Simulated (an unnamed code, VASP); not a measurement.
# Cross-check of W9O (W(110)) between VASP and the unnamed code

Aim: how closely do two programs agree when they are given the same cell, functional and k mesh?

Calculated with the unnamed code; plane waves, with VASP 6.6.1 beside it; single point at PBE.

## Step 1: Set-up

The cell holds 30 atoms: 27 W and 3 O. Cell: a = 9.516 Å, b = 8.241 Å, c = 19.486 Å, α = 90.0°, β = 90.0°, γ = 54.7°. It derives from W. As first built, before any earlier steps moved the atoms: 3 O over hollow sites of a 3 x 3 cell of W(110). Vacuum lies along c.

## Step 2: unnamed code: single point, PBE

The unnamed code runs on its default PAW (the set named soft_2) files.

A single point gives forces, pressure and levels at one fixed geometry, so differences don't come from the geometry; what else differs is listed under the comparison.

Contents of input.yaml:

```yaml
crystal:
  lattice:
    - [9.5161750452, 0.0, 0.0]
    - [4.7580875226, 6.7289519054, 0.0]
    - [0.0, 0.0, 19.4859679369]
  atoms:
    - { symbol: W, position: [0.0, 0.0, 0.38489235] }
    - { symbol: W, position: [0.33333333, 0.0, 0.38489235] }
    - { symbol: W, position: [0.66666667, 0.0, 0.38489235] }
    - { symbol: W, position: [0.0, 0.33333333, 0.38489235] }
    - { symbol: W, position: [0.33333333, 0.33333333, 0.38489235] }
    - { symbol: W, position: [0.66666667, 0.33333333, 0.38489235] }
    - { symbol: W, position: [0.0, 0.66666667, 0.38489235] }
    - { symbol: W, position: [0.33333333, 0.66666667, 0.38489235] }
    - { symbol: W, position: [0.66666667, 0.66666667, 0.38489235] }
    - { symbol: W, position: [0.8344784516, 0.3285956996, 0.4967623468] }
    - { symbol: W, position: [0.1702591788, 0.3285956996, 0.4967623468] }
    - { symbol: W, position: [0.5014394949, 0.3304543401, 0.4970546539] }
    - { symbol: W, position: [0.8347728249, 0.6637876801, 0.4970546539] }
    - { symbol: W, position: [0.1678117916, 0.6619290396, 0.4967623468] }
    - { symbol: W, position: [0.5035925088, 0.6619290396, 0.4967623468] }
    - { symbol: W, position: [0.8369258388, 0.9952623696, 0.4967623468] }
    - { symbol: W, position: [0.1681061649, 0.9971210101, 0.4970546539] }
    - { symbol: W, position: [0.5011451216, 0.9952623696, 0.4967623468] }
    - { symbol: W, position: [0.0062673702, 0.9901996794, 0.6108497512] }
    - { symbol: W, position: [0.3368662804, 0.9901996794, 0.6108497512] }
    - { symbol: W, position: [0.6709761547, 0.9913810307, 0.606937398] }
    - { symbol: W, position: [0.0043094847, 0.3247143607, 0.606937398] }
    - { symbol: W, position: [0.3396007002, 0.3235330094, 0.6108497512] }
    - { symbol: W, position: [0.6701996204, 0.3235330094, 0.6108497512] }
    - { symbol: W, position: [0.0035329504, 0.6568663494, 0.6108497512] }
    - { symbol: W, position: [0.3376428147, 0.6580477007, 0.606937398] }
    - { symbol: W, position: [0.6729340402, 0.6568663494, 0.6108497512] }
    - { symbol: O, position: [0.1222230958, 0.0888871384, 0.672355126] }
    - { symbol: O, position: [0.4555564258, 0.4222204784, 0.672355126] }
    - { symbol: O, position: [0.7888897658, 0.7555538084, 0.672355126] }
hamiltonian:
  xc: pbe
  pseudopotentials: { kind: paw }
kpoints:
  mp_grid: { grid: [4, 4, 1] }
scf:
  occupations: { method: methfessel_paxton, width: 0.15 }
  n_extra_bands: 11
efield:
  axis: 3
  dipole_correction: true
  ramp_width: 0.04
output:
  forces: true
  eigenvalues: true
  write_density: true
  write_potential: true
  elf: true
  volumetric_format: npy
```

Run with:

```
$ dft run input.yaml --threads 8 --pin off --max-ram 18432MiB --backend cpu --events-out ev --progress --plain --runs-dir out
```

Numbers of over 12 decimals in the logs are rounded to 6 here.

Output:

```text
scf.n_extra_bands = 11 over 198 filled bands (N_el = 396.0): the run solves 209 bands
Engine: dft, aarch64-unknown-linux-gnu
Pseudopotentials: kind: paw
Pseudopotential: W, paw, valence charge 14, recommended cutoff 420 eV (normal), W.paw
Pseudopotential: O, paw, valence charge 6, recommended cutoff 420 eV (normal), O.paw
Functional definition: PBE
  parameter kappa = 0.804
  parameter beta = 0.066725
  exchange = pbe_x(kappa = kappa, mu = beta*pi^2/3)
  correlation = pbe_c(beta = beta)
Crystal: 30 atoms, lattice volume = 1247.762 Å³
Basis set: ecut = 420 eV, 24409 PW (Γ), exchange–correlation on 128×120×270 points (8 copies of the dense FFT grid, shifted against one another)
Bands: 209, of which v1, the nominal top of the filled ones, is band 198 counted from 1 (197 counted from 0)
Symmetry: 6 space group operations
Space group: Cm (ITA 8), of the structure as read, at distance tolerance 1.1e-4 Å
k-points: 7 of 16 (time reversal used)
Non-local potential: W, projectors of the file, l = 0: 3, l = 1: 2, l = 2: 2, l = 3: 1
Non-local potential: O, projectors of the file, l = 0: 2, l = 1: 2, l = 2: 1
PAW form: soft (Blöchl's): semilocal exchange-correlation on the pseudo side does not see the compensation charge
PAW one-centre angular grid: W, 590 points (default); XC on 64 Gauss nodes
PAW one-centre angular grid: O, 110 points (default); XC on 64 Gauss nodes
Initial density: superposition of atomic densities (neutral atoms: chi_scale 0, normalization atom), corrected by the library's trained network
Initial wavefunctions: pseudopotential atomic-orbital guess
Functional: x = pbe(κ = 0.804, μ = 0.219515), c = pbe(β = 0.066725)
SCF iter   1: F=—  HF=-282070.816746 eV  |F-HF|=—  |Δ(HF+E_count)|=         —  Δρ=8.43e-3  dr2=6.29e0  ethr=1.77e-3  p=-0.055 e·Å  D=-8.03e-3 V/Å  ΔV_dip=0.16 eV  dr2_dipole=9.26e-1  V_vac-E_F(+/−)=5.18/5.02 eV  ⟨swp⟩=9.7  Hψ=7831  notcnv=0
efield: sawtooth ramp at fractional position 0.0086 (placed from the atoms, in the widest stretch of the axis that holds none; the zero of the levels goes with the place), width 0.0400; the density the first Hamiltonian is built on has a dipole p = -0.055 e·Å; the dipole correction subtracts the counter field D = -8.03e-3 V/Å, which shifts the + side's vacuum level by +0.16 eV against the − side's; the planar-averaged density in the ramp window peaks in size at 2.9e-5 e/Å³
preconditioner: auto → LDOS  [metal: Δε(μ)=0.047 eV  Ē_g=4.353 eV  σ=0.150 eV  W_gap=0.26  n_scr=234 (ndim 8)  ℏωp=14.1 eV  f_vac=0.557  D(μ)=19.50/eV (n_scr^D=110)  β→1.0]
SCF iter   2: F=—  HF=-282070.734535 eV  |F-HF|=—  |Δ(HF+E_count)|=   8.22e-2  S|Δr|=    0.00e0  Δρ=6.80e-3  dr2=3.39e0  ethr=1.59e-3  p=-0.061 e·Å  D=-8.83e-3 V/Å  ΔV_dip=0.17 eV  dr2_dipole=1.06e-1  V_vac-E_F(+/−)=4.99/4.82 eV  ⟨swp⟩=2.9  Hψ=2302  notcnv=0  defer=1
SCF iter   3: F=—  HF=-282070.474368 eV  |F-HF|=—  |Δ(HF+E_count)|=   2.60e-1  S|Δr|=    0.00e0  Δρ=7.52e-4  dr2=3.09e-2  ethr=8.55e-4  p=-0.044 e·Å  D=-6.34e-3 V/Å  ΔV_dip=0.12 eV  dr2_dipole=3.49e-3  V_vac-E_F(+/−)=5.01/4.89 eV  ⟨swp⟩=2.0  Hψ=2025  notcnv=0  defer=1
SCF iter   4: F=—  HF=-282070.477398 eV  |F-HF|=—  |Δ(HF+E_count)|=   3.03e-3  S|Δr|=    0.00e0  Δρ=2.90e-4  dr2=2.84e-3  ethr=7.81e-6  p=-0.035 e·Å  D=-5.10e-3 V/Å  ΔV_dip=0.10 eV  dr2_dipole=1.33e-4  V_vac-E_F(+/−)=4.98/4.88 eV  ⟨swp⟩=2.4  Hψ=2468  notcnv=0  defer=1
SCF iter   5: F=—  HF=-282070.477406 eV  |F-HF|=—  |Δ(HF+E_count)|=   7.31e-6  S|Δr|=    0.00e0  Δρ=1.12e-4  dr2=2.67e-4  ethr=7.16e-7  p=-0.033 e·Å  D=-4.74e-3 V/Å  ΔV_dip=0.09 eV  dr2_dipole=4.56e-7  V_vac-E_F(+/−)=4.97/4.88 eV  ⟨swp⟩=2.3  Hψ=2113  notcnv=0  defer=1
SCF iter   6: F=—  HF=-282070.477458 eV  |F-HF|=—  |Δ(HF+E_count)|=   5.23e-5  S|Δr|=    0.00e0  Δρ=4.20e-5  dr2=4.64e-5  ethr=6.75e-8  p=-0.031 e·Å  D=-4.49e-3 V/Å  ΔV_dip=0.09 eV  dr2_dipole=7.45e-7  V_vac-E_F(+/−)=4.97/4.88 eV  ⟨swp⟩=3.1  Hψ=2889  notcnv=0  defer=1
SCF iter   7: F=—  HF=-282070.478633 eV  |F-HF|=—  |Δ(HF+E_count)|=   1.18e-3  S|Δr|=    0.00e0  Δρ=1.34e-5  dr2=3.74e-6  ethr=1.17e-8  p=-0.031 e·Å  D=-4.44e-3 V/Å  ΔV_dip=0.09 eV  dr2_dipole=1.06e-7  V_vac-E_F(+/−)=4.97/4.88 eV  ⟨swp⟩=2.1  Hψ=2164  notcnv=0  defer=1
SCF iter   8: F=—  HF=-282070.478635 eV  |F-HF|=—  |Δ(HF+E_count)|=   1.64e-6  S|Δr|=    0.00e0  Δρ=4.42e-6  dr2=5.03e-7  ethr=9.44e-10  p=-0.030 e·Å  D=-4.40e-3 V/Å  ΔV_dip=0.09 eV  dr2_dipole=1.27e-8  V_vac-E_F(+/−)=4.97/4.88 eV  ⟨swp⟩=3.4  Hψ=3081  notcnv=0  defer=1
SCF iter   9: F=-282070.478635 eV  HF=-282070.478635 eV  |F-HF|=2.10e-9  |Δ(HF+E_count)|=   4.00e-7  S|Δr|=    0.00e0  Δρ=1.30e-6  dr2=5.20e-8  ethr=2.53e-11  p=-0.030 e·Å  D=-4.39e-3 V/Å  ΔV_dip=0.09 eV  dr2_dipole=3.91e-9  V_vac-E_F(+/−)=4.97/4.88 eV  ⟨swp⟩=17.9  Hψ=14127  notcnv=0
SCF 1 converged in 9 iterations: F = -282070.478635 eV  dr2 = 5.20e-8
  greatest PAW one-centre occupation: 1.000 electrons in one spin orbital (limit 2), on the W atom at site 7 (counted from 0), in its partial waves of l = 0
WARN: The input density's exchange-correlation potential varies sharply where the density is thin. Do not read a vacuum level from v_tot or v_xc, or from such a field of the output density. On a cell that repeats whose density bears no net charge and no dipole along the vacuum's axis use v_es (v_loc + v_h of the components); under efield.dipole_correction with no amplitude use v_es + v_field, which holds any external [...]
SCF converged after 9 iterations
Stability not checked: this state was not tested for a lower state beside it, because cold or Methfessel-Paxton smearing, or corrected tetrahedra, fill the levels in a way that the test cannot read (fill_not_monotonic; see scf.lower_state_search)
Free energy (F): -282070.478635 eV
Harris-Foulkes:  -282070.478635 eV  (|F-HF|=2.10e-9)
Internal energy: -282070.485786 eV  (E = F + TS)
E sigma→0 (E₀):  -282070.480423 eV
Entropy (-TS):   0.007151 eV (0.238 meV/atom)
Fermi energy:    4.846928 eV
Step filling:    the computed levels leave a gap of 0.0029 eV = 0.0 smearing widths at the electron count; against every level under it full and every level over it empty, smearing changes F+E_penalty+E_count by -10.490 meV and its σ→0 estimate by -12.278 meV
Dipole field:    D = -0.004356 V/Å  (p = -0.030038 e·Å, saw-weighted, corrected)
Work function:   Φ+ = 4.9670 eV   Φ− = 4.8822 eV
Levels:          The Fermi level and band energies are counted from a zero that moves with the ramp; work functions are not
--- Per-component energies (eV) ---
  E_band       = -8962.620785
  E_kinetic    = 12627.549890
  E_local      = -327964.322711  (includes V_loc(G=0)·N_el)
  E_nonlocal   = 177.335557
  E_hartree    = 158182.751121
  E_xc         = -7397.082896
  E_vxc        = -6687.828600  (∫ρ·V_xc dr)
  E_paw        = -231661.198940  (= ΣΔE_a)
  E_vpaw       = -3480.002588  (= ΣTr[D̂ρ^β])
  E_aug_tail   = 0.005625  (compensation charges beyond the density's cutoff)
  E_efield     = 0.000065  (sawtooth field / dipole correction)
  E_vefield    = -0.791758  (∫n·V_field dr)
  E_ewald      = 113964.476503
  E_smearing   = 0.007151  (= −TS)
  E_closure    = -0.000000  (closes the sum)
  Σ components = -282070.478635   (vs F -282070.478635, Δ=0.00e0)
--- Forces (eV/Å), atoms counted from 1 ---
  atom   1  W      0.06781568     0.00099095    -0.30546858
  atom   2  W     -0.06781568     0.00099095    -0.30546858
  atom   3  W      0.00000000     0.03781473     0.07042251
  atom   4  W      0.00000000     0.03781473     0.07042251
  atom   5  W      0.06781568     0.00099095    -0.30546858
  atom   6  W     -0.06781568     0.00099095    -0.30546858
  atom   7  W     -0.06781568     0.00099095    -0.30546858
  atom   8  W      0.00000000     0.03781473     0.07042251
  atom   9  W      0.06781568     0.00099095    -0.30546858
  atom  10  W      0.01226675     0.00480464     0.01780229
  atom  11  W     -0.01226675     0.00480464     0.01780229
  atom  12  W     -0.00000000    -0.00582081     0.00785750
  atom  13  W     -0.00000000    -0.00582081     0.00785750
  atom  14  W      0.01226675     0.00480464     0.01780229
  atom  15  W     -0.01226675     0.00480464     0.01780229
  atom  16  W     -0.01226675     0.00480464     0.01780229
  atom  17  W     -0.00000000    -0.00582081     0.00785750
  atom  18  W      0.01226675     0.00480464     0.01780229
  atom  19  W      0.03299265     0.01486922     0.18213904
  atom  20  W     -0.03299265     0.01486922     0.18213904
  atom  21  W      0.00000000    -0.11990728     0.23157092
  atom  22  W      0.00000000    -0.11990728     0.23157092
  atom  23  W      0.03299265     0.01486922     0.18213904
  atom  24  W     -0.03299265     0.01486922     0.18213904
  atom  25  W     -0.03299265     0.01486922     0.18213904
  atom  26  W      0.00000000    -0.11990728     0.23157092
  atom  27  W      0.03299265     0.01486922     0.18213904
  atom  28  O     -0.00000000     0.04659043    -0.09889329
  atom  29  O     -0.00000000     0.04659043    -0.09889329
  atom  30  O     -0.00000000     0.04659043    -0.09889329
  max |Σ_I F_I| component: 2.91e-4 eV/Å
--- Band table (eV; the first three rows and the last of 7) ---
  k-point 0: bands = [... 194 lower, 4.6379, 4.6872, 4.7180, 4.7180, 5.0429, 5.0429, 5.2635, 5.4550, ... 7 higher]
  k-point 1: bands = [... 194 lower, 4.2698, 4.3284, 4.5961, 4.7112, 4.7307, 4.9240, 4.9308, 5.1752, ... 7 higher]
  k-point 2: bands = [... 194 lower, 4.2150, 4.2558, 4.2558, 4.6782, 4.6782, 4.7128, 4.7939, 4.7939, ... 7 higher]
  k-point 6: bands = [... 194 lower, 4.4263, 4.6081, 4.9893, 4.9893, 5.0468, 5.1864, 5.1864, 5.2202, ... 7 higher]
```

The job ended after 54 s (8 threads of Arm Neoverse V1, shared host; peak memory 6.8 GiB).

In the SCF lines HF is the Harris–Foulkes energy and dr2 the Hartree energy of the density residual, in eV; the loop may stop once dr2 is under the threshold and the program's other checks hold. Hψ counts applications of the Hamiltonian.

(Part 1 of 2 ends here.)

[Lines on the potential files, build, host, timing and source positions are cut from VASP's logs without a mark.]

[Logs are printed without paths, hosts, clocks, repeated set-up lines and the standing remarks that a program may print on its own settings, such as how far it seeks lower states.]

[Hosts, paths, dates, database ids (printed as entryN), source tags and the programs' standing remarks are cut or masked in the printed files.]
